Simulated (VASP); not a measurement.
Method: SCAN meta-GGA, VASP's PBE PAW potentials (set 64) (plane waves; VASP).

VASP input:

KPOINTS:
```
kpoints
0
gamma
6 6 3
```

**POSCAR**
```
Mg3Sb2
1
    2.2574476839    -3.9100142412     0.0000000000
    2.2574476839     3.9100142412     0.0000000000
    0.0000000000     0.0000000000     7.1437940840
Mg Sb
3 2
Direct
  0.0000000000   0.0000000000   0.0000000000
  0.3333330000   0.6666670000   0.6334649381
  0.6666670000   0.3333330000   0.3665350619
  0.3333330000   0.6666670000   0.2274893333
  0.6666670000   0.3333330000   0.7725106667
```

### INCAR
```
PREC=Accurate
LMAXMIX=4
NSW=30   ! most ionic steps
METAGGA=SCAN
SYSTEM=Mg3Sb2
LCHARG=.False.
ISIF=4   ! ions and shape, fixed volume
NELM=100   ! most electronic steps
LREAL=.False.   ! projection in real space or not
LMIXTAU=.True.
ENCUT=520
SIGMA=0.05   ! width (eV)
ISMEAR=0   ! Gaussian
EDIFFG=-0.01
IBRION=2   ! conjugate gradients
LWAVE=.False.
EDIFF=1E-7   ! SCF stop (eV)
ALGO=Normal   ! blocked Davidson
LASPH=.True.   ! aspherical one-centre terms
```

POTCAR, in this order: Mg Sb (PBE.64 set). Program: vasp_std.

The resulting files:

OSZICAR:
```
       N       E                     dE             d eps       ncg     rms          rms(c)
DAV:   1    -0.209803160711E+02   -0.20980E+02   -0.53554E+03   408   0.104E+03
DAV:   2    -0.885191710875E+02   -0.67539E+02   -0.61810E+02   496   0.144E+02
DAV:   3    -0.932927149749E+02   -0.47735E+01   -0.45435E+01   528   0.430E+01
DAV:   4    -0.933924945519E+02   -0.99780E-01   -0.99617E-01   476   0.648E+00
DAV:   5    -0.933939336143E+02   -0.14391E-02   -0.14389E-02   504   0.976E-01    0.353E+00
DAV:   6    -0.918230698648E+02    0.15709E+01   -0.14258E+00   424   0.773E+00    0.230E+00
DAV:   7    -0.912324263755E+02    0.59064E+00   -0.38482E-01   448   0.583E+00    0.119E+00
DAV:   8    -0.913825766945E+02   -0.15015E+00   -0.50425E-01   456   0.669E+00    0.541E-01
DAV:   9    -0.914028104073E+02   -0.20234E-01   -0.14879E-01   420   0.586E+00    0.375E-01
DAV:  10    -0.914124939194E+02   -0.96835E-02   -0.77372E-02   432   0.362E+00    0.638E-02
DAV:  11    -0.914281017172E+02   -0.15608E-01   -0.17041E-01   412   0.682E+00    0.816E-02
DAV:  12    -0.914318175715E+02   -0.37159E-02   -0.12077E-02   456   0.158E+00    0.679E-02
DAV:  13    -0.914318282461E+02   -0.10675E-04   -0.11475E-04   492   0.865E-02    0.678E-02
DAV:  14    -0.914318328462E+02   -0.46001E-05   -0.17230E-06   472   0.143E-02    0.664E-02
DAV:  15    -0.914317960145E+02    0.36832E-04   -0.40155E-04   428   0.260E-01    0.584E-02
DAV:  16    -0.914318774045E+02   -0.81390E-04   -0.15876E-03   416   0.431E-01    0.780E-02
DAV:  17    -0.914322631376E+02   -0.38573E-03   -0.46040E-04   416   0.340E-01    0.823E-02
DAV:  18    -0.914319329819E+02    0.33016E-03   -0.18030E-03   408   0.711E-01    0.693E-02
DAV:  19    -0.914318758551E+02    0.57127E-04   -0.26075E-04   416   0.277E-01    0.738E-02
DAV:  20    -0.914319603235E+02   -0.84468E-04   -0.18397E-04   408   0.218E-01    0.780E-02
DAV:  21    -0.914319572965E+02    0.30270E-05   -0.44940E-05   424   0.109E-01    0.786E-02
DAV:  22    -0.914319561852E+02    0.11113E-05   -0.40483E-08   364   0.243E-03    0.785E-02
DAV:  23    -0.914319540451E+02    0.21401E-05   -0.17661E-07   308   0.594E-03    0.785E-02
DAV:  24    -0.914319557800E+02   -0.17349E-05   -0.17447E-07   344   0.610E-03    0.791E-02
DAV:  25    -0.914319540565E+02    0.17235E-05   -0.22987E-07   328   0.650E-03    0.782E-02
DAV:  26    -0.914319508326E+02    0.32238E-05   -0.58551E-07   416   0.113E-02    0.770E-02
DAV:  27    -0.914319498701E+02    0.96250E-06   -0.10219E-06   424   0.118E-02    0.750E-02
DAV:  28    -0.914319396826E+02    0.10188E-04   -0.32433E-05   412   0.683E-02    0.637E-02
DAV:  29    -0.914319146324E+02    0.25050E-04   -0.10247E-04   424   0.985E-02    0.403E-02
DAV:  30    -0.914319115637E+02    0.30687E-05   -0.61898E-05   424   0.798E-02    0.239E-02
DAV:  31    -0.914319095450E+02    0.20187E-05   -0.12463E-05   468   0.322E-02    0.177E-02
DAV:  32    -0.914319100210E+02   -0.47606E-06   -0.15560E-06   416   0.133E-02    0.154E-02
DAV:  33    -0.914319039292E+02    0.60919E-05   -0.11080E-05   428   0.383E-02    0.655E-03
DAV:  34    -0.914319018913E+02    0.20379E-05   -0.78670E-06   408   0.335E-02    0.122E-03
DAV:  35    -0.914319022995E+02   -0.40822E-06   -0.11223E-06   484   0.154E-02    0.904E-04
DAV:  36    -0.914319017100E+02    0.58951E-06   -0.25717E-07   408   0.834E-03    0.771E-04
DAV:  37    -0.914319014653E+02    0.24468E-06   -0.86169E-08   232   0.481E-03    0.438E-04
DAV:  38    -0.914319012459E+02    0.21937E-06   -0.32399E-08   204   0.279E-03    0.197E-04
DAV:  39    -0.914319011835E+02    0.62475E-07   -0.14646E-08   204   0.181E-03
   1 F= -.91431901E+02 E0= -.91431901E+02  d E =-.914319E+02
       N       E                     dE             d eps       ncg     rms          rms(c)
DAV:   1    -0.914324207958E+02   -0.51955E-03   -0.12547E-02   428   0.815E-01    0.182E-02
DAV:   2    -0.914325194699E+02   -0.98674E-04   -0.68381E-04   416   0.238E-01    0.689E-03
DAV:   3    -0.914325324666E+02   -0.12997E-04   -0.62987E-05   472   0.104E-01    0.356E-03
DAV:   4    -0.914325319678E+02    0.49877E-06   -0.24528E-05   448   0.497E-02    0.219E-03
DAV:   5    -0.914325333717E+02   -0.14039E-05   -0.12608E-05   412   0.436E-02    0.134E-03
DAV:   6    -0.914325320046E+02    0.13671E-05   -0.65434E-06   408   0.329E-02    0.416E-04
DAV:   7    -0.914325313422E+02    0.66240E-06   -0.11763E-06   424   0.143E-02    0.351E-04
DAV:   8    -0.914325314232E+02   -0.81048E-07   -0.43069E-08   220   0.229E-03
   2 F= -.91432531E+02 E0= -.91432531E+02  d E =-.630240E-03
       N       E                     dE             d eps       ncg     rms          rms(c)
DAV:   1    -0.914318716756E+02    0.65967E-03   -0.11117E-01   428   0.242E+00    0.528E-02
DAV:   2    -0.914327873831E+02   -0.91571E-03   -0.60486E-03   416   0.708E-01    0.206E-02
DAV:   3    -0.914329003763E+02   -0.11299E-03   -0.57288E-04   472   0.313E-01    0.107E-02
DAV:   4    -0.914329124893E+02   -0.12113E-04   -0.22061E-04   444   0.152E-01    0.651E-03
DAV:   5    -0.914329240043E+02   -0.11515E-04   -0.11415E-04   412   0.137E-01    0.408E-03
DAV:   6    -0.914329158979E+02    0.81064E-05   -0.62412E-05   408   0.109E-01    0.124E-03
DAV:   7    -0.914329120078E+02    0.38901E-05   -0.12262E-05   424   0.519E-02    0.107E-03
DAV:   8    -0.914329123938E+02   -0.38597E-06   -0.47726E-07   476   0.774E-03    0.678E-04
DAV:   9    -0.914329129715E+02   -0.57774E-06   -0.79795E-07   420   0.112E-02    0.169E-04
DAV:  10    -0.914329128385E+02    0.13299E-06   -0.22213E-06   408   0.256E-02    0.907E-05
DAV:  11    -0.914329125850E+02    0.25351E-06   -0.14695E-06   408   0.207E-02    0.654E-05
DAV:  12    -0.914329126234E+02   -0.38369E-07   -0.10152E-07   244   0.519E-03
   3 F= -.91432913E+02 E0= -.91432913E+02  d E =-.101144E-02
       N       E                     dE             d eps       ncg     rms          rms(c)
DAV:   1    -0.914329297697E+02   -0.17185E-04   -0.11617E-02   428   0.784E-01    0.179E-02
DAV:   2    -0.914330160695E+02   -0.86300E-04   -0.63041E-04   420   0.228E-01    0.662E-03
DAV:   3    -0.914330276604E+02   -0.11591E-04   -0.56844E-05   468   0.998E-02    0.341E-03
DAV:   4    -0.914330325890E+02   -0.49286E-05   -0.22093E-05   440   0.468E-02    0.211E-03
DAV:   5    -0.914330332046E+02   -0.61561E-06   -0.11798E-05   408   0.405E-02    0.127E-03
DAV:   6    -0.914330334733E+02   -0.26867E-06   -0.68212E-06   408   0.309E-02    0.430E-04
DAV:   7    -0.914330334813E+02   -0.80387E-08   -0.12247E-06   424   0.129E-02    0.337E-04
DAV:   8    -0.914330334413E+02    0.39989E-07   -0.44191E-08   228   0.267E-03
   4 F= -.91433033E+02 E0= -.91433033E+02  d E =-.113226E-02
       N       E                     dE             d eps       ncg     rms          rms(c)
DAV:   1    -0.914330827470E+02   -0.49266E-04   -0.77192E-04   440   0.169E-01    0.118E-02
DAV:   2    -0.914330775826E+02    0.51645E-05   -0.36231E-05   464   0.701E-02    0.680E-03
DAV:   3    -0.914330785324E+02   -0.94988E-06   -0.53166E-05   448   0.958E-02    0.195E-03
DAV:   4    -0.914330749529E+02    0.35795E-05   -0.18856E-05   412   0.526E-02    0.106E-03
DAV:   5    -0.914330763401E+02   -0.13871E-05   -0.85652E-06   412   0.362E-02    0.841E-04
DAV:   6    -0.914330745313E+02    0.18088E-05   -0.90094E-06   408   0.387E-02    0.286E-04
DAV:   7    -0.914330742411E+02    0.29019E-06   -0.19406E-06   424   0.204E-02    0.278E-04
DAV:   8    -0.914330740586E+02    0.18250E-06   -0.20766E-07   436   0.709E-03    0.191E-04
DAV:   9    -0.914330740888E+02   -0.30257E-07   -0.19132E-07   396   0.760E-03
   5 F= -.91433074E+02 E0= -.91433074E+02  d E =-.406475E-04
```

OUTCAR:
```
------------------------ aborting loop because EDIFF is reached ----------------------------------------
  FORCE on cell =-STRESS in cart. coord.  units (eV):
  Direction    XX          YY          ZZ          XY          YZ          ZX
  --------------------------------------------------------------------------------------
  Total        1.1858808      1.1858809      1.1900206      0.0000000     -0.0000000      0.0000000
  in kB       15.0659553     15.0659566     15.1185490      0.0000000     -0.0000000      0.0000000
  external PRESSURE =      15.0834870 kB  Pullay stress =       0.0000000 kB
  volume of cell :      126.11
      direct lattice vectors                 reciprocal lattice vectors
     2.257843848 -3.910700435 -0.000000000     0.221450213 -0.127854334 -0.000000000
     2.257843848  3.910700435  0.000000000     0.221450213  0.127854334  0.000000000
     0.000000000 -0.000000000  7.141287355     0.000000000 -0.000000000  0.140030775
 POSITION                                       TOTAL-FORCE (eV/Angst)
 -----------------------------------------------------------------------------------
      2.25784      3.91070      0.00000         0.000000     -0.000000      0.000000
      2.25784      1.30357      4.52095         0.000000     -0.000000     -0.008988
      2.25784     -1.30357      2.62034         0.000000     -0.000000      0.008988
      2.25784      1.30357      1.61155        -0.000000      0.000000      0.001320
      2.25784     -1.30357      5.52974        -0.000000     -0.000000     -0.001320
 -----------------------------------------------------------------------------------
    total drift:                               -0.000000     -0.000000      0.000000
  FREE ENERGIE OF THE ION-ELECTRON SYSTEM (eV)
  ---------------------------------------------------
  free  energy   TOTEN  =       -91.4330740888 eV

  energy  without entropy=      -91.4330740887  energy(sigma->0) =      -91.43307409

 reached required accuracy - stopping structural energy minimisation
```
(Selected blocks of OUTCAR.)

### CONTCAR
```
Mg3Sb2
   1.00000000000000
     2.2578438478351561   -3.9107004346301468   -0.0000000000000000
     2.2578438478351561    3.9107004346301468    0.0000000000000000
     0.0000000000000000   -0.0000000000000000    7.1412873552592506
  Mg              Sb
     3     2
Direct
     0.0000000000000000    1.0000000000000000    0.0000000000000000
     0.3333330000000032    0.6666669999999968    0.6330724362395674
     0.6666669999999968    0.3333330000000032    0.3669275637604326
     0.3333330000000032    0.6666669999999968    0.2256668317364389
     0.6666669999999968    0.3333330000000032    0.7743331682635611
```

File OUTCAR:
```
 val. band max:        4.7389493695   @ k =   0.0000   0.0000   0.0000

 cond. band min:       5.1325462202   @ k =   0.3333   0.3333   0.0000


 Fermi energy:         4.9338882580

 k-point     1 :       0.0000    0.0000    0.0000
  band No.  band energies     occupation
      1      -6.2368      2.00000
      2      -4.8385      2.00000
      3      -0.5507      2.00000
      4       3.4699      2.00000
      5       3.4699      2.00000
      6       4.2528      2.00000
      7       4.2528      2.00000
      8       4.7389      2.00000
      9       6.3742      0.00000
     10       6.4404      0.00000
     11       8.0167      0.00000
     12       8.0167      0.00000

 k-point     2 :       0.1667    0.0000    0.0000
  band No.  band energies     occupation
      1      -6.0284      2.00000
      2      -4.7176      2.00000
      3      -0.2963      2.00000
      4       2.0445      2.00000
      5       2.9782      2.00000
      6       2.9896      2.00000
      7       4.1936      2.00000
      8       4.4268      2.00000
      9       6.6894      0.00000
     10       7.4281      0.00000
     11       7.9954      0.00000
     12       8.3460      0.00000

 k-point     3 :       0.3333   -0.0000    0.0000
  band No.  band energies     occupation
      1      -5.4773      2.00000
      2      -4.5064      2.00000
      3       0.2731      2.00000
      4       0.5331      2.00000
      5       1.3970      2.00000
      6       2.3968      2.00000
      7       3.3729      2.00000
      8       3.8672      2.00000
      9       5.6999      0.00000
     10       7.2111      0.00000
     11       7.4272      0.00000
     12       7.9542      0.00000

 k-point     4 :       0.5000   -0.0000    0.0000
  band No.  band energies     occupation
      1      -5.0102      2.00000
      2      -4.5291      2.00000
      3      -0.2720      2.00000
      4       0.6799      2.00000
      5       1.2164      2.00000
      6       2.1726      2.00000
...
```

Unless said otherwise, spin-orbit coupling is left out, though it shifts the bands of the heavy elements here.

The compound is Mg3Sb2 in the a-la2o3 structure. This cell is one point of a volume scan, at 0.97 of the reference volume. Symmetry was kept, so distortions that lower it aren't found.
